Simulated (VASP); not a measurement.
Data:

```
ZrSe2
1.0
    1.92270    -3.33021     0.00000
    1.92270     3.33021     0.00000
    0.00000     0.00000     6.26280
Zr Se
1 2
Direct
  0.00000   0.00000   0.00000
  0.33333   0.66667   0.25500
  0.66667   0.33333   0.74500
```

Method: PBE GGA, VASP's PBE PAW potentials (set 64) (plane waves; VASP). Settings: 400 eV cut-off, 6×6×3 Γ-centred mesh, Gaussian smearing of 0.050 eV, potentials Zr_sv Se.

Problem. Give the stress tensor in GPa (positive for a compressed cell).

Solution. 
```
-2.30   0.00   0.00
 0.00  -2.30   0.00
 0.00   0.00  -1.31
```
The pressure is its mean diagonal, -1.97 GPa.

The compound is ZrSe2 in the 1T layered structure. The cell was not relaxed at this level.
